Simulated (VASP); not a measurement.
Calculation: PBEsol GGA, VASP's PBE PAW potentials (set 64) (plane waves; VASP). Each cell was relaxed at this level.

Without a dispersion term in the relaxation, distances and binding between the weakly bound layers, chains or molecules are unreliable, and so is what depends on them.

Problem. Which of these has an unstable (imaginary) mode at Γ?
A. Mg2Si, Fm-3m (225)
B. MgBr2, P-3m1 (164)
C. BaTiO3, P4mm (99)
D. PtCl2, Pnnm (58)

Solution. C, BaTiO3, P4mm (99). Its optical Γ-point modes are 114i (×2), 169, 175 (×2), 288, 294 (×2), 332, 465 (×2), 527 cm⁻¹.
